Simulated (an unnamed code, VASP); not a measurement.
# InGaAs2: VASP beside the unnamed code, part 3 of 3

Wanted: the spread between two codes on one cell, functional and k mesh. The cell is generated by rule, not measured, and may not be a known phase. The cell is taken from a series of runs on this material, whose earlier steps may have relaxed, scaled, displaced or heated it; both programs get it as it stands.

VASP 6.6.1 and the unnamed code.

So far: Starting point; the unnamed code: zone-centre phonons, LDA; VASP: zone-centre phonons, LDA.

### Step 3. VASP: zone-centre phonons, LDA (continued)

Level of this step: LDA; plane waves and PAW (In_d, As, Ga_d); invented cell (VASP).

Numbers of over 12 decimals in the logs are rounded to 6 here.

OUTCAR, selected parts (step 3):

```text
ion  position               nearest neighbor table
   1  0.000  0.000  0.000-   2 2.59   3 2.59   3 2.59   2 2.59
   2  0.500  0.000  0.270-   4 2.45   4 2.45   1 2.59   1 2.59
   3  0.000  0.500  0.730-   4 2.45   4 2.45   1 2.59   1 2.59
   4  0.500  0.500  0.500-   2 2.45   3 2.45   2 2.45   3 2.45

  LATTYP: Found a simple tetragonal cell.
 ALAT       =     4.0998413421
 C/A-ratio  =     1.4269291914

 Subroutine GETGRP returns: Found  8 space group operations
 (whereof  8 operations were pure point group operations)

The static configuration has the point symmetry D_2d.

   k-points           NKPTS =    320   k-points in BZ     NKDIM =    320   number of bands    NBANDS=     24

   dimension x,y,z NGX =    30 NGY =   30 NGZ =   48
   dimension x,y,z NGXF=    60 NGYF=   60 NGZF=   96

   ENCUT  =  500.0 eV  36.75 Ry    6.06 a.u.   7.47  7.47 10.67*2*pi/ulx,y,z

   NELECT =      36.0000    total number of electrons

 k-points in reciprocal lattice and weights: Points of the shifted mesh
   0.06250000  0.06250000  0.10000000       0.003
   0.06250000  0.06250000  0.30000000       0.003
   0.06250000  0.06250000  0.50000000       0.003
   0.06250000  0.06250000  0.70000000       0.003
   0.06250000  0.06250000  0.90000000       0.003
   0.06250000  0.18750000  0.10000000       0.003
   0.06250000  0.18750000  0.30000000       0.003
   0.06250000  0.18750000  0.50000000       0.003
   0.06250000  0.18750000  0.70000000       0.003
[...]
0.93750000  0.93750000  0.70000000       0.003
   0.93750000  0.93750000  0.90000000       0.003

 average (electrostatic) potential at core
       1 -96.1512       2 -53.2346       3 -53.2346       4 -67.0917

  Total        0.1207212      0.1207212      0.1208288      0.0000000      0.0000000      0.0000000
  in kB        1.9669378      1.9669378      1.9686910      0.0000000      0.0000000      0.0000000
  external PRESSURE =       1.9675222 kB  Pullay stress =       0.0000000 kB

  energy-cutoff  :      500.00
  volume of cell :       98.33
      direct lattice vectors                 reciprocal lattice vectors
     4.099841342  0.000000000  0.000000000     0.243911878  0.000000000  0.000000000
     0.000000000  4.099841342  0.000000000     0.000000000  0.243911878  0.000000000
     0.000000000  0.000000000  5.850183291     0.000000000  0.000000000  0.170934815

 POSITION                                       TOTAL-FORCE (eV/Angst)
 -----------------------------------------------------------------------------------
      0.00000      0.00000      0.00000         0.000000      0.000000      0.000000
      2.04992      0.00000      1.57873         0.000000      0.000000     -0.003004
      0.00000      2.04992      4.27145         0.000000      0.000000      0.003004
      2.04992      2.04992      2.92509         0.000000      0.000000      0.000000
 -----------------------------------------------------------------------------------
    total drift:                                0.000000      0.000000      0.000000

 Eigenvectors and eigenvalues of the dynamical matrix
 ----------------------------------------------------

   1 f  =    7.431097 THz    46.690958 2PiTHz  247.874708 cm-1    30.732533 meV
             X         Y         Z           dx          dy          dz
      0.000000  0.000000  0.000000    -0.000000   -0.000000   -0.224278
      2.049921  0.000000  1.578732     0.000000    0.000000    0.478250
      0.000000  2.049921  4.271451     0.000000    0.000000    0.478250
      2.049921  2.049921  2.925092    -0.000000   -0.000000   -0.701607

   2 f  =    7.386099 THz    46.408230 2PiTHz  246.373750 cm-1    30.546438 meV
             X         Y         Z           dx          dy          dz
      0.000000  0.000000  0.000000     0.090396   -0.058429    0.000000
      2.049921  0.000000  1.578732    -0.083424    0.382073   -0.000000
      0.000000  2.049921  4.271451    -0.591111    0.053922   -0.000000
      2.049921  2.049921  2.925092     0.583765   -0.377324    0.000000

   3 f  =    7.386099 THz    46.408230 2PiTHz  246.373750 cm-1    30.546438 meV
             X         Y         Z           dx          dy          dz
      0.000000  0.000000  0.000000     0.058429    0.090396   -0.000000
      2.049921  0.000000  1.578732    -0.053922   -0.591111    0.000000
      0.000000  2.049921  4.271451    -0.382073   -0.083424    0.000000
      2.049921  2.049921  2.925092     0.377324    0.583765   -0.000000

   4 f  =    6.735094 THz    42.317846 2PiTHz  224.658565 cm-1    27.854100 meV
             X         Y         Z           dx          dy          dz
      0.000000  0.000000  0.000000    -0.460853    0.339976    0.000000
      2.049921  0.000000  1.578732     0.647515    0.087149    0.000000
      0.000000  2.049921  4.271451    -0.118134   -0.477678   -0.000000
      2.049921  2.049921  2.925092     0.044277   -0.032663   -0.000000

   5 f  =    6.735094 THz    42.317846 2PiTHz  224.658565 cm-1    27.854100 meV
             X         Y         Z           dx          dy          dz
      0.000000  0.000000  0.000000     0.339976    0.460853   -0.000000
      2.049921  0.000000  1.578732    -0.477678    0.118134   -0.000000
      0.000000  2.049921  4.271451     0.087149   -0.647515    0.000000
      2.049921  2.049921  2.925092    -0.032663   -0.044277    0.000000

   6 f  =    6.254333 THz    39.297135 2PiTHz  208.622100 cm-1    25.865832 meV
             X         Y         Z           dx          dy          dz
      0.000000  0.000000  0.000000     0.000000    0.000000    0.000000
      2.049921  0.000000  1.578732    -0.000000    0.000000    0.707107
      0.000000  2.049921  4.271451     0.000000   -0.000000   -0.707107
      2.049921  2.049921  2.925092    -0.000000   -0.000000    0.000000

   7 f  =    5.884694 THz    36.974624 2PiTHz  196.292268 cm-1    24.337128 meV
             X         Y         Z           dx          dy          dz
      0.000000  0.000000  0.000000     0.000000    0.000000   -0.778410
      2.049921  0.000000  1.578732     0.000000   -0.000000    0.218374
      0.000000  2.049921  4.271451    -0.000000   -0.000000    0.218374
      2.049921  2.049921  2.925092     0.000000   -0.000000    0.546538

   8 f  =    1.794222 THz    11.273428 2PiTHz   59.848798 cm-1     7.420302 meV
             X         Y         Z           dx          dy          dz
      0.000000  0.000000  0.000000     0.549192   -0.092017   -0.000000
      2.049921  0.000000  1.578732     0.336110    0.084801   -0.000000
      0.000000  2.049921  4.271451    -0.506122   -0.056315   -0.000000
      2.049921  2.049921  2.925092    -0.549501    0.092069   -0.000000

   9 f  =    1.794222 THz    11.273428 2PiTHz   59.848798 cm-1     7.420302 meV
             X         Y         Z           dx          dy          dz
      0.000000  0.000000  0.000000    -0.092017   -0.549192   -0.000000
      2.049921  0.000000  1.578732    -0.056315    0.506122   -0.000000
      0.000000  2.049921  4.271451     0.084801   -0.336110   -0.000000
      2.049921  2.049921  2.925092     0.092069    0.549501   -0.000000

  10 f/i=    0.007199 THz     0.045231 2PiTHz    0.240126 cm-1     0.029772 meV
             X         Y         Z           dx          dy          dz
      0.000000  0.000000  0.000000     0.000000   -0.000000    0.586326
      2.049921  0.000000  1.578732     0.000000   -0.000000    0.472853
      0.000000  2.049921  4.271451     0.000000   -0.000000    0.472853
      2.049921  2.049921  2.925092     0.000000   -0.000000    0.457212

  11 f/i=    0.018636 THz     0.117092 2PiTHz    0.621620 cm-1     0.077071 meV
             X         Y         Z           dx          dy          dz
      0.000000  0.000000  0.000000    -0.220491   -0.549317   -0.000000
      2.049921  0.000000  1.578732    -0.177297   -0.434994   -0.000000
      0.000000  2.049921  4.271451    -0.174603   -0.441706   -0.000000
      2.049921  2.049921  2.925092    -0.167994   -0.418530   -0.000000

  12 f/i=    0.018636 THz     0.117092 2PiTHz    0.621620 cm-1     0.077071 meV
             X         Y         Z           dx          dy          dz
      0.000000  0.000000  0.000000     0.549317   -0.220491   -0.000000
      2.049921  0.000000  1.578732     0.441706   -0.174603   -0.000000
      0.000000  2.049921  4.271451     0.434994   -0.177297   -0.000000
      2.049921  2.049921  2.925092     0.418530   -0.167994   -0.000000

 ELASTIC MODULI CONTR FROM IONIC RELAXATION (kBar)
 Direction    XX          YY          ZZ          XY          YZ          ZX
 --------------------------------------------------------------------------------
 XX        -227.1337    223.9540     -3.0058      0.0000      0.0000     -0.0000
 YY         223.9540   -227.1337     -3.0058      0.0000     -0.0000      0.0000
 ZZ          -3.0058     -3.0058     -5.6826      0.0000     -0.0000      0.0000
 XY           0.0000      0.0000      0.0000      0.0000      0.0000      0.0000
 YZ           0.0000     -0.0000     -0.0000      0.0000   -292.7828     -0.0000
 ZX          -0.0000      0.0000      0.0000      0.0000     -0.0000   -222.4995
 --------------------------------------------------------------------------------
```

Energies printed during the response cycles are not total energies of the cell.

### Step 4. Comparison

Known differences besides the potentials themselves: fixed occupations in the unnamed code, narrow Gaussian smearing in VASP; the data sets hold 56 valence electrons in the unnamed code (on its PAW soft_1 files) and 36 in VASP; the cutoff is 420 eV in the unnamed code and 500 eV in VASP; VASP's log shows a relativistic correction to its local exchange, the unnamed code's none. Total energies have different zeros and are not compared.

The two programs side by side:

| quantity | unnamed code | VASP | difference |
| --- | --- | --- | --- |
| optical mode 1 to 2 (cm⁻¹) | 60.2 | 59.8 | +0.65 % |
| optical mode 3 (cm⁻¹) | 196.0 | 196.3 | -0.17 % |
| optical mode 4 (cm⁻¹) | 207.8 | 208.6 | -0.37 % |
| optical mode 5 to 6 (cm⁻¹) | 223.8 | 224.7 | -0.40 % |
| optical mode 7 to 8 (cm⁻¹) | 244.6 | 246.4 | -0.72 % |
| optical mode 9 (cm⁻¹) | 246.9 | 247.9 | -0.38 % |

Modes are paired by rising frequency, not by their patterns, so a pair may set unlike modes beside each other; they are those without the splitting of longitudinal modes.

### Step 5. Summary of results

* r.m.s. difference of the optical zone-centre modes, each program's sorted by frequency (zone-centre phonons, LDA): 1.0 cm⁻¹
* difference in optical mode 7 to 8 (zone-centre phonons, LDA): -0.7 %

In words: The r.m.s. difference of the optical zone-centre modes, each program's sorted by frequency is 1.0 cm⁻¹ (zone-centre phonons, LDA). The data sets hold unlike numbers of valence electrons (56 in the unnamed code and 36 in VASP), so part of the differences may come from the potentials. Among the rows given in per cent, the largest difference of the zone-centre phonons, LDA pair is in optical mode 7 to 8, -0.7 %. Such differences can come from data sets, numerical settings and the points named under the comparisons, not from the functional's error against experiment.

Run times and hardware (DFPT phonons, LDA, InGaAs2, 4 atoms, k-mesh 8×8×5), on shared hosts:

| program | cutoff | hardware | wall time |
| --- | --- | --- | --- |
| VASP | 500 eV | 2 MPI ranks of Intel Xeon 6975P-C (Granite Rapids) | not given |
| unnamed code | 420 eV | 4 threads of Arm Neoverse V1 | 36 s |

[Lines on the potential files, build, host, timing and source positions are cut from VASP's logs without a mark.]

[Logs are printed without paths, hosts, clocks, repeated set-up lines and the standing remarks that a program may print on its own settings, such as how far it seeks lower states.]

[Hosts, paths, dates, database ids (printed as entryN), source tags and the programs' standing remarks are cut or masked in the printed files.]

[VASP runs that did not converge can be left out without a line of their own.]
